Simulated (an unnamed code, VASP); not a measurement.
# Cross-check of Si32HO63 (H_O) between VASP and the unnamed code

Wanted: the spread between two codes on one cell, functional and k mesh. The cell is taken from a series of runs on this material, whose earlier steps may have relaxed, scaled, displaced or heated it; both programs get it as it stands.

Method: plane waves, with VASP 6.6.1 beside it; r2SCAN, in the unnamed code.

## (1) Starting point

The cell holds 96 atoms: 32 Si, 63 O and 1 H. Its edges and angles: a = 9.926 Å, b = 9.926 Å, c = 11.836 Å, α = 53.4°, β = 53.4°, γ = 73.2°. It derives from SiO2 (SiO2 (P4_2/mnm)). Nearest the centre at fractional (0.528, 0.722, 0.375): H96 at 0.12 Å, Si26 at 1.83 Å, Si29 at 1.83 Å, Si12 at 2.02 Å, O86 at 2.30 Å, O60 at 2.48 Å, O67 at 2.48 Å, O65 at 2.48 Å. The cell carries charge +2.

## (2) the unnamed code: single point, r2SCAN

The unnamed code runs on its PAW soft_1 files.

With cell and atoms fixed, the geometry can't cause a difference; cores, projectors, grids and the points listed under the comparison can.

The input, input.yaml:

```yaml
crystal:
  checkpoint: "../qp2_M1.relax.run"
  host: checkpoint
total_charge: 2
basis:
  ecutwfc: 500
  xc_grid: 2
hamiltonian:
  xc: r2scan
  pseudopotentials: { kind: paw, paw: { folder: soft_1 } }
kpoints:
  mp_grid: { grid: [2, 2, 2], shift: [0.5, 0.5, 0.5] }
magnetization:
  spin_polarized: true
  initial_magnetization: 1
  spin_locking: { lock_magnetization: hard }
scf:
  occupations: { method: fermi_dirac, width: 0.01 }
  max_iter: 60
output:
  forces: true
  eigenvalues: true
  charged_corrections:
    epsilon: [3.41, 3.41, 3.58]
    static_epsilon: [11.6, 11.6, 9.01]
    defect_position: [0.528052, 0.721948, 0.375]
  eigenstates: { localisation: true }
  populations: true
  efg: {}
checkpoint:
  read: "../qp2_M1.relax.run"
  write: "../qp2_M1.point.run"
  compress: false
  write_wavefunctions: false
  write_every: 100000
```

The run is started by

```
$ dft run input.yaml --threads 8 --pin off --max-ram 22609MiB --backend cpu --events-out ev --progress --plain --runs-dir out
```

Numbers of over 12 decimals in the logs are rounded to 6 here.

The log of the run:

```text
Warning: This run holds its total moment fixed (magnetization.spin_locking.lock_magnetization: hard) and mixes its density by anderson or broyden (scf.mixing.algorithm, typed or taken by auto). Slabs with a fixed moment have converged under broyden above another state at the same moment, at the default mixing steps and at smaller ones, and under scf.lower_state_search: standard, light or off a state that such a mixer [...]
crystal.checkpoint: the structure is that of <dir>, a `relax` run, at its step 8: its result, under r2scan at a charge of 2 e; 96 atoms read, 0 with a starting moment; crystal.structure_sha256 for this input is
Engine: dft, aarch64-unknown-linux-gnu
Pseudopotentials: kind: paw
Pseudopotential: Si, paw, valence charge 4, recommended cutoff 500 eV (meta_gga), soft_1/Si.paw
Pseudopotential: O, paw, valence charge 6, recommended cutoff 500 eV (meta_gga), soft_1/O.paw
Pseudopotential: H, paw, valence charge 1, recommended cutoff 500 eV (meta_gga), soft_1/H.paw
Functional definition: r2SCAN
  parameter k0 = 0.174
  parameter k1 = 0.065
  parameter a1 = 4.9479
  exchange = r2scan_x(k0 = k0, k1 = k1, a1 = a1)
  correlation = r2scan_c
Crystal: 96 atoms, lattice volume = 747.688 Å³
Basis set: ecut = 500 eV, 18959 PW (Γ), exchange–correlation on 150×150×180 points (8 copies of the dense FFT grid, shifted against one another)
Bands: 349, of which v1, the nominal top of the filled ones, is band 253 counted from 1 (252 counted from 0)
Symmetry: 1 space group operations
Space group: P1 (ITA 1), of the structure as read, at distance tolerance 9.1e-5 Å
Magnetic group: BNS 1.1 (UNI 1), of the structure as read, at distance tolerance 9.1e-5 Å
k-points: 4 of 8 (time reversal used)
Non-local potential: Si, projectors of the file, l = 0: 2, l = 1: 2, l = 2: 1
Non-local potential: O, projectors of the file, l = 0: 2, l = 1: 2, l = 2: 1
Non-local potential: H, projectors of the file, l = 0: 2, l = 1: 1
PAW form: soft (Blöchl's): semilocal exchange-correlation on the pseudo side does not see the compensation charge
PAW frozen core: Si, regenerated for the run's functional (the file was generated under x = pbe(κ = 0.804, μ = 0.219515), c = pbe(β = 0.066725))
PAW frozen core: O, regenerated for the run's functional (the file was generated under x = pbe(κ = 0.804, μ = 0.219515), c = pbe(β = 0.066725))
PAW one-centre angular grid: Si, 302 points (default); XC on 160 Gauss nodes
PAW one-centre angular grid: O, 302 points (default); XC on 160 Gauss nodes
PAW one-centre angular grid: H, 302 points (default); XC on 160 Gauss nodes
Initial density: read from a saved state, or passed on in memory by an earlier SCF of this step, an earlier step, the calling program or the single point that the run made first
Stability of the state it starts from, as read at its close in the collinear treatment: not read, because the mixer in use, unlike msr1, does not test its closes by its own steps (another_mixer); its run was given moments
Starting moments: Σ|m| = 1 μB on 96 of 96 sites; this step starts from the density that it was given
Initial wavefunctions: pseudopotential atomic-orbital guess — the wavefunctions supplied were not used: k-point sampling differs
Functional: x = r2scan, c = r2scan; τ floored in thin density (d = 2e-4 eV/Å³)
iter 1 solved again at ethr=1.73e-6 eV; its pass at ethr=3.10e-3 eV (dr2=8.76e-3 eV) is discarded
SCF iter   1: F=—  HF=-56416.028368 eV  |F-HF|=—  |Δ(HF+E_count)|=         —  Δρ=7.86e-4 (↑2.27e-4 ↓7.86e-4)  dr2=8.17e-3  dr2_τ=1.08e-4  dr2_m=1.15e-3  M=1.000 μB ∫|m|=1.187 μB  β_m=1.20  ethr=1.73e-6  ⟨swp⟩=12.1  Hψ=25182  notcnv=0  defer=54
preconditioner: auto → Resta (q_TF=auto, 2.556 Å⁻¹)  ε∞=3.3  [insulator: Δε(μ)=0.090 eV  Ē_g=19.923 eV  σ=0.010 eV  W_gap=0.98  n_scr=200 (ndim 8)  ℏωp=30.5 eV  f_vac=0.000  D(μ)=0.59/eV (n_scr^D=0)  ε∞_Penn≈3.3]
spin=Collinear: Resta preconditioning applied to the charge; magnetization (m = ρ↑ − ρ↓) channel mixes plain (no charge-response kernel on spin).
SCF iter   2: F=—  HF=-56416.027287 eV  |F-HF|=—  |Δ(HF+E_count)|=   1.08e-3  Δρ=2.57e-4 (↑2.57e-4 ↓1.95e-4)  dr2=2.71e-3  dr2_τ=1.12e-5  dr2_m=1.20e-5  M=1.000 μB ∫|m|=1.181 μB  β_m=1.20  ethr=1.62e-6  ⟨swp⟩=1.8  Hψ=4222  notcnv=0  defer=199  κ⁻¹=1.0e0(r=1)
SCF iter   3: F=—  HF=-56416.027095 eV  |F-HF|=—  |Δ(HF+E_count)|=   1.92e-4  Δρ=1.35e-4 (↑1.28e-4 ↓1.35e-4)  dr2=4.58e-4  dr2_τ=4.53e-6  dr2_m=2.76e-6  M=1.000 μB ∫|m|=1.180 μB  β_m=1.20  ethr=5.37e-7  ⟨swp⟩=2.1  Hψ=3067  notcnv=0  defer=199  κ⁻¹=1.5e-1(r=2)
[...]
k-point 3 ↓: bands = [... 249 lower, 9.1696, 9.2915, 9.4295, 9.6646, 15.5234, 15.9808, 17.4132, 17.9666, ... 92 higher]
--- Löwdin populations: 96 sites ---
  site symbol       q [e]    m [muB]
     0     Si      2.3256    -0.0028
     1     Si      2.3220    -0.0020
     2     Si      2.3294    -0.0026
     3     Si      2.3292    -0.0020
     4      O      6.7169     0.0201
     5      O      6.7220     0.0155
     6      O      6.7220     0.0156
     7      O      6.7205     0.0184
     8      O      6.7179     0.0146
     9      O      6.7141     0.0175
    10      O      6.7181     0.0056
    11      O      6.7215     0.0175
    12     Si      2.3220    -0.0020
    13     Si      2.3256    -0.0028
    14     Si      2.3294    -0.0026
    15     Si      2.3287    -0.0026
    16      O      6.7205     0.0184
    17      O      6.7154     0.0230
    18      O      6.7154     0.0230
    19      O      6.7169     0.0201
    20      O      6.7129     0.0254
    21      O      6.7154     0.0141
    22      O      6.7162     0.0249
    23      O      6.7163     0.0152
[...]
88      O      6.7187     0.0128
    89      O      6.7157     0.0221
    90      O      6.7157     0.0221
    91      O      6.7170     0.0197
    92      O      6.7161     0.0233
    93      O      6.7141     0.0175
    94      O      6.7124     0.0228
    95      O      6.7214     0.0175
  spilling = 0.011810 (of n_electrons = 505.000000)
```

It took 3.5 min on 8 threads of Arm Neoverse V2, shared host; peak memory 11 GiB.

## (3) VASP: single point, r2SCAN

The same cell, functional, mesh and smearing now go to VASP, with its own data sets.

Lines of VASP's logs that name or quote its potential files are left out.

The input, INCAR:

```
SYSTEM = Si32HO63
PREC = Accurate
ENCUT = 580
EDIFF = 1E-06
NELM = 200
ISMEAR = -1
SIGMA = 0.01
LREAL = Auto
ALGO = Normal
METAGGA = R2SCAN
LASPH = .TRUE.
NELECT = 505
NBANDS = 319
ISPIN = 2
MAGMOM = -0 -0 -0 -0 -0 -0 -0 -0 -0 -0 -0 -0 -0 -0 -0 -0 -0 -0 -0 -0 -0 -0 -0 -0 -0 -0 -0 -0 -0 -0 -0 -0 0.02 0.01 0.01 0.02 0.01 0.02 0 0.01 0.02 0.02 0.02 0.02 0.02 0.01 0.02 0.01 0.02 0.01 0.01 0.02 0.01 0.01 0.01 0.01 0.02 0.02 0.02 0.01 0.02 0.01 0.02 0.01 0.01 0.01 0.01 0.02 0.01 0.02 0.01 0.02 0.02 0.02 0.02 0.02 0.02 0.02 0.02 0.02 0.02 0.01 0.01 0.01 0.01 0.01 0.01 0.01 0.02 0.02 0.02 0.02 0.02 0.02 0.01 0
LORBIT = 11
LWAVE = .FALSE.
LCHARG = .FALSE.
ISIF = 2
ISYM = 0
NUPDOWN = 1
GGA_COMPAT = .FALSE.
LMIXTAU = .TRUE.
```

The input, POSCAR:

```
Si32HO63
1.0
    0.0000000000      8.3695907132      5.3368094992
    8.3695907132      0.0000000000      5.3368094992
    8.3695907132      8.3695907132      0.0000000000
Si O H
32 63 1
Direct
    0.0003772595      0.0006922083      0.9987847130
    0.2479966632      0.2552571399      0.2476828422
[... 1 atom line left out ...]
    0.3740170612      0.3753978445      0.3748932175
[... 1 atom line left out ...]
    0.2490177666      0.2493388916      0.7502026449
[... 1 atom line left out ...]
    0.3739938993      0.3753578974      0.8744466832
[... 1 atom line left out ...]
    0.2502486556      0.7505038686      0.2478390290
[... 1 atom line left out ...]
    0.3568874749      0.8928299242      0.3744955009
[... 1 atom line left out ...]
    0.2502570386      0.7504657319      0.7500951836
    0.1269197555      0.6240700671      0.6238765392
[... 1 atom line left out ...]
    0.4992646989      0.9994692397      0.9988902713
[... 1 atom line left out ...]
    0.6256447281      0.1228202278      0.1250973471
    0.8761776150      0.3735402770      0.3744904542
    0.4992241962      0.9994806666      0.5011301221
[... 4 atom lines left out ...]
    0.7583037713      0.7466747500      0.2468240579
    0.6248186362      0.6249264385      0.1245295707
    0.8743259391      0.8757056930      0.3740831126
    0.5030622790      0.4913785104      0.5021669144
[... 1 atom line left out ...]
    0.6247949083      0.6249034796      0.6244481933
    0.8743662189      0.8757257957      0.8745354867
[... 6 atom lines left out ...]
    0.2158094159      0.0339087785      0.3744913314
[... 6 atom lines left out ...]
    0.2804504687      0.4724034756      0.6228477022
[... 1 atom line left out ...]
    0.4717380820      0.2750813285      0.6259217177
[... 1 atom line left out ...]
    0.2549794864      0.7516138657      0.4004896795
[... 3 atom lines left out ...]
    0.2773958320      0.9722996618      0.1248170373
    0.2220924223      0.5289820840      0.3746008300
    0.4718013474      0.7778490451      0.1240079775
[... 3 atom lines left out ...]
    0.2553874346      0.7513814533      0.5915736992
[... 1 atom line left out ...]
    0.2774199213      0.9723251209      0.6241642931
    0.2220616234      0.5290118062      0.8730375013
    0.4718675290      0.7779163736      0.6249784898
    0.4983431533      0.9943284568      0.1574111237
[... 1 atom line left out ...]
    0.4981054082      0.9947461470      0.3484909400
[... 2 atom lines left out ...]
    0.7775553828      0.4721500725      0.1246144903
    0.7207496125      0.0276442543      0.3743669721
[... 6 atom lines left out ...]
    0.7775657475      0.4721612965      0.6243691867
    0.7207183459      0.0276745516      0.8759340158
[... 2 atom lines left out ...]
    0.7470889449      0.7495089609      0.4019513331
    0.5002193629      0.5026264432      0.3470285699
    0.7471261213      0.7493924372      0.1002857474
    0.7773081797      0.9692856426      0.1261304480
    0.7223128506      0.5273977528      0.3744996056
    0.9746118058      0.7779699778      0.1230775408
    0.5003293595      0.5025970729      0.6486913251
[... 1 atom line left out ...]
    0.4998308869      0.4995951421      0.8457747932
    0.7501502391      0.7498762914      0.5954960623
[... 4 atom lines left out ...]
    0.5382136788      0.7115274284      0.3744645212
```

The input, KPOINTS:

```
Points of the shifted mesh
8
Reciprocal
 0.2500000000  0.2500000000  0.2500000000 1
 0.2500000000  0.2500000000  0.7500000000 1
 0.2500000000  0.7500000000  0.2500000000 1
 0.2500000000  0.7500000000  0.7500000000 1
 0.7500000000  0.2500000000  0.2500000000 1
 0.7500000000  0.2500000000  0.7500000000 1
 0.7500000000  0.7500000000  0.2500000000 1
 0.7500000000  0.7500000000  0.7500000000 1
```

PAW data sets: Si, O and H (PBE family, release 64).

The run is started by

```
$ export OMP_NUM_THREADS=3
$ mpirun -np 1 vasp_std
```

The log of the run:

```text
[banner, memory and clock lines left out]
running    1 mpi-ranks, on    1 nodes
[...]
Offloading initialized ...    1 GPUs detected
[...]
|                                                                             |
|               ----> ADVICE to this user running VASP <----                  |
|                                                                             |
|     You enforced a specific xc type in the INCAR file but a different       |
|     [... a line on the potential file left out ...]
|     I HOPE YOU KNOW WHAT YOU ARE DOING!                                     |
|                                                                             |

 LDA part: xc-table for (None), standard interpolation
 POSCAR, INCAR and KPOINTS ok, starting setup
[...]
entering main loop
       N       E                     dE             d eps       ncg     rms          rms(c)
DAV:   1     0.277885647839E+04    0.27789E+04   -0.30965E+05 10208   0.174E+03
DAV:   2    -0.971666822276E+03   -0.37505E+04   -0.36656E+04 11896   0.374E+02
DAV:   3    -0.116667002586E+04   -0.19500E+03   -0.19369E+03 12376   0.860E+01
DAV:   4    -0.116908092704E+04   -0.24109E+01   -0.24015E+01 12128   0.104E+01
DAV:   5    -0.116911691345E+04   -0.35986E-01   -0.35929E-01 11960   0.116E+00BRMIX: very serious problems
 the old and the new charge density differ
 old charge density:   507.00000 new  505.00000
    0.709E+01
DAV:   6    -0.945858266656E+03    0.22326E+03   -0.17419E+02 11656   0.225E+01    0.390E+01
DAV:   7    -0.949285673369E+03   -0.34274E+01   -0.27516E+01 11680   0.995E+00    0.145E+01
DAV:   8    -0.950070816134E+03   -0.78514E+00   -0.20924E+00 11336   0.341E+00    0.493E+00
DAV:   9    -0.950233253719E+03   -0.16244E+00   -0.39152E-01 11152   0.149E+00    0.195E+00
[...]
DAV:  14    -0.950271310334E+03   -0.18126E-04   -0.81976E-05 11440   0.222E-02    0.151E-02
DAV:  15    -0.950271312565E+03   -0.22312E-05   -0.71207E-06 11568   0.738E-03    0.106E-02
DAV:  16    -0.950271313170E+03   -0.60497E-06   -0.22117E-06  7360   0.373E-03
   1 F= -.95027131E+03 E0= -.95027099E+03  d E =-.649051E-03  mag=     1.0000
```

Parts of OUTCAR (step 3):

```text
  FREE ENERGIE OF THE ION-ELECTRON SYSTEM (eV)
  ---------------------------------------------------
  free  energy   TOTEN  =      -950.2713131701 eV

  energy  without entropy=     -950.2706641193  energy(sigma->0) =     -950.27098864

 magnetization (x)
# of ion       s       p       d       tot
------------------------------------------
    1       -0.000  -0.001   0.000  -0.001
    2       -0.000  -0.001   0.000  -0.001
    3       -0.000  -0.001   0.000  -0.001
    4       -0.000  -0.001   0.000  -0.001
    5       -0.000  -0.001   0.000  -0.001
    6       -0.000  -0.001   0.000  -0.001
    7       -0.000  -0.001   0.000  -0.001
    8       -0.000  -0.001   0.000  -0.001
    9       -0.000  -0.001   0.000  -0.001
   10       -0.000  -0.001   0.000  -0.001
   11       -0.000  -0.001   0.000  -0.001
   12       -0.000  -0.000   0.000  -0.001
   13       -0.000  -0.001   0.000  -0.001
[...]
--------------------------------------------------
tot          0.008   0.918   0.000   0.926

[... 2 further parts left out ...]
[key lines of the parts left out:]
E-fermi :   7.2394
```

The run ends at a pressure of -5.61 GPa, with forces up to 0.094 eV/Å.

## (4) Comparison

Known differences besides the potentials themselves: VASP starts from the moments at which the unnamed code ended; VASP keeps PBE cores, the unnamed code makes them for the functional; the cutoff is 500 eV in the unnamed code and 580 eV in VASP (PREC = Accurate, projectors in real space). Total energies have different zeros and are not compared.

Both answers:

| quantity | unnamed code | VASP | difference |
| --- | --- | --- | --- |
| total moment, fixed by the input (μB) | 1.00 | 1.00 | 0.00 |

Forces on 10 of the 96 atoms, those with the largest forces and the largest differences (eV/Å; atoms numbered as in POSCAR):

| atom | unnamed code x, y, z | VASP x, y, z |
| --- | --- | --- |
| Si26 | 0.032, 0.049, -0.015 | 0.044, 0.033, -0.051 |
| Si29 | -0.049, -0.032, 0.013 | -0.031, -0.045, 0.049 |
| O33 | -0.038, -0.040, 0.024 | -0.054, -0.058, 0.025 |
| O44 | 0.040, 0.038, -0.024 | 0.057, 0.054, -0.026 |
| O49 | -0.051, -0.046, 0.016 | -0.067, -0.064, 0.016 |
| O59 | 0.040, 0.039, 0.015 | 0.057, 0.056, 0.013 |
| O76 | 0.046, 0.051, -0.017 | 0.063, 0.067, -0.016 |
| O81 | -0.044, -0.041, 0.022 | -0.062, -0.059, 0.021 |
| O87 | -0.032, 0.011, 0.011 | -0.056, 0.033, 0.023 |
| O91 | 0.041, 0.043, -0.023 | 0.059, 0.063, -0.024 |

The forces differ by 12 meV/Å r.m.s., which is 36.2 % of the r.m.s. force of 0.034 eV/Å (both taken over all components). The cell carries a charge of +2 e against a uniform background, so its pressure also hangs on how the neutralising background is counted, and in a defect's cell a gap may be the spacing between its levels.

## (5) What came out

* r.m.s. force difference (single point, r2SCAN): 12 meV/Å

What this shows: The r.m.s. force difference is 12 meV/Å (single point, r2SCAN), at about the 12 meV/Å picked in this series as the mark of a large difference. What causes the difference of the single point, r2SCAN pair stays open here. How closely two codes agree says nothing of how well the functional describes the real material.

[Lines on the potential files, build, host, timing and source positions are cut from VASP's logs without a mark.]

[Logs are printed without paths, hosts, clocks, repeated set-up lines and the standing remarks that a program may print on its own settings, such as how far it seeks lower states.]

[Hosts, paths, dates, database ids (printed as entryN), source tags and the programs' standing remarks are cut or masked in the printed files.]

[VASP runs that did not converge can be left out without a line of their own.]
